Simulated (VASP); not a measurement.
Level of theory: r2SCAN meta-GGA, VASP's PBE PAW potentials (set 64) (plane waves; VASP).

The input files of a VASP run:

KPOINTS:
```
kpoints
0
Gamma
 18 18 18
```

### POSCAR
```
Mo
1
   -1.5778195453     1.5778195453     1.5778195453
    1.5778195453    -1.5778195453     1.5778195453
    1.5778195453     1.5778195453    -1.5778195453
Mo
1
Direct
  0.0000000000   0.0000000000   0.0000000000
```

**INCAR**
```
SYSTEM = Mo
PREC = Normal; ENCUT = 400; LREAL = .FALSE.
LASPH = .TRUE.
EDIFF = 1E-5; NELM = 100; NELMIN = 4
ALGO = Normal; LMAXMIX = 4; LMIXTAU = .TRUE.
ISMEAR = 1; SIGMA = 0.1
METAGGA = R2SCAN
IBRION = 2; NSW = 20; ISIF = 2
EDIFFG = -0.03
LWAVE = .FALSE.; LCHARG = .FALSE.
```

POTCAR, in this order: Mo_sv (PBE.64 set). Program: vasp_std.

Output of the run:

File OSZICAR:
```
       N       E                     dE             d eps       ncg     rms          rms(c)
DAV:   1     0.541020989255E+02    0.54102E+02   -0.73833E+03  4373   0.110E+03
DAV:   2    -0.313518554132E+02   -0.85454E+02   -0.82852E+02  4650   0.311E+02
DAV:   3    -0.324066773645E+02   -0.10548E+01   -0.10469E+01  4978   0.345E+01
DAV:   4    -0.324094937350E+02   -0.28164E-02   -0.28161E-02  4698   0.208E+00
DAV:   5    -0.324095075092E+02   -0.13774E-04   -0.13775E-04  5051   0.141E-01    0.179E+01
DAV:   6    -0.252961893210E+02    0.71133E+01   -0.42034E+00  4536   0.269E+01    0.196E+00
DAV:   7    -0.261069275774E+02   -0.81074E+00   -0.20494E-01  4434   0.544E+00    0.167E+00
DAV:   8    -0.255414602149E+02    0.56547E+00   -0.75243E-01  4827   0.985E+00    0.302E+00
DAV:   9    -0.259924214821E+02   -0.45096E+00   -0.24384E-01  4614   0.476E+00    0.116E+00
DAV:  10    -0.260748983258E+02   -0.82477E-01   -0.15917E-02  4617   0.146E+00    0.449E-01
DAV:  11    -0.260767693814E+02   -0.18711E-02   -0.24705E-03  4767   0.622E-01    0.426E-02
DAV:  12    -0.260767785732E+02   -0.91917E-05   -0.57519E-05  4668   0.995E-02
   1 F= -.26076779E+02 E0= -.26076684E+02  d E =-.260768E+02
```

**OUTCAR**
```
------------------------ aborting loop because EDIFF is reached ----------------------------------------
  FORCE on cell =-STRESS in cart. coord.  units (eV):
  Direction    XX          YY          ZZ          XY          YZ          ZX
  --------------------------------------------------------------------------------------
  Total       -0.2008170     -0.2008170     -0.2008170      0.0000000      0.0000000     -0.0000000
  in kB      -20.4775996    -20.4775996    -20.4775996      0.0000000      0.0000000     -0.0000000
  external PRESSURE =     -20.4775996 kB  Pullay stress =       0.0000000 kB
  volume of cell :       15.71
      direct lattice vectors                 reciprocal lattice vectors
    -1.577819545  1.577819545  1.577819545     0.000000000  0.316893020  0.316893020
     1.577819545 -1.577819545  1.577819545     0.316893020  0.000000000  0.316893020
     1.577819545  1.577819545 -1.577819545     0.316893020  0.316893020  0.000000000
 POSITION                                       TOTAL-FORCE (eV/Angst)
 -----------------------------------------------------------------------------------
      0.00000      0.00000      0.00000         0.000000     -0.000000     -0.000000
 -----------------------------------------------------------------------------------
    total drift:                               -0.000000     -0.000000      0.000000
  FREE ENERGIE OF THE ION-ELECTRON SYSTEM (eV)
  ---------------------------------------------------
  free  energy   TOTEN  =       -26.0767785732 eV

  energy  without entropy=      -26.0764961593  energy(sigma->0) =      -26.07668444

 reached required accuracy - stopping structural energy minimisation
```
(Selected blocks of OUTCAR.)

### OUTCAR
```
 val. band max:       12.4592667813   @ k =  -0.2222   0.2222   0.1111

 cond. band min:      12.4801704403   @ k =  -0.3889   0.4444   0.2778


 Fermi energy:        12.4750195826

 k-point     1 :       0.0000    0.0000    0.0000
  band No.  band energies     occupation
      1     -50.7420      2.00000
      2     -23.2296      2.00000
      3     -23.2296      2.00000
      4     -23.2296      2.00000
      5       4.8216      2.00000
      6      11.0612      2.00000
      7      11.0612      2.00000
      8      11.0612      2.00000
      9      14.3765     -0.00000
     10      14.3765     -0.00000
     11      27.9537      0.00000

 k-point     2 :       0.0556    0.0000    0.0000
  band No.  band energies     occupation
      1     -50.7335      2.00000
      2     -23.2767      2.00000
      3     -23.2441      2.00000
      4     -23.2296      2.00000
      5       4.9652      2.00000
      6      10.9794      2.00000
      7      11.0473      2.00000
      8      11.1946      2.00000
      9      14.2531     -0.00000
     10      14.3778     -0.00000
     11      28.0609      0.00000

 k-point     3 :       0.1111    0.0000    0.0000
  band No.  band energies     occupation
      1     -50.7091      2.00000
      2     -23.4135      2.00000
      3     -23.2858      2.00000
      4     -23.2303      2.00000
      5       5.3751      2.00000
      6      10.7521      2.00000
      7      10.9879      2.00000
      8      11.5888      2.00000
      9      13.9787     -0.00000
     10      14.3864     -0.00000
     11      28.3158      0.00000

 k-point     4 :       0.1667    0.0000    0.0000
  band No.  band energies     occupation
      1     -50.6714      2.00000
      2     -23.6196      2.00000
      3     -23.3496      2.00000
      4     -23.2318      2.00000
      5       5.9813      2.00000
      6      10.4251      2.00000
      7      10.8660      2.00000
      8      12.2265      2.00248
      9      13.7566     -0.00000
...
```

The crystal is Mo in the bcc structure. Its cell was held fixed (ISIF = 2), and the pressure of about -20 kB shows that it isn't stress-free at these settings.
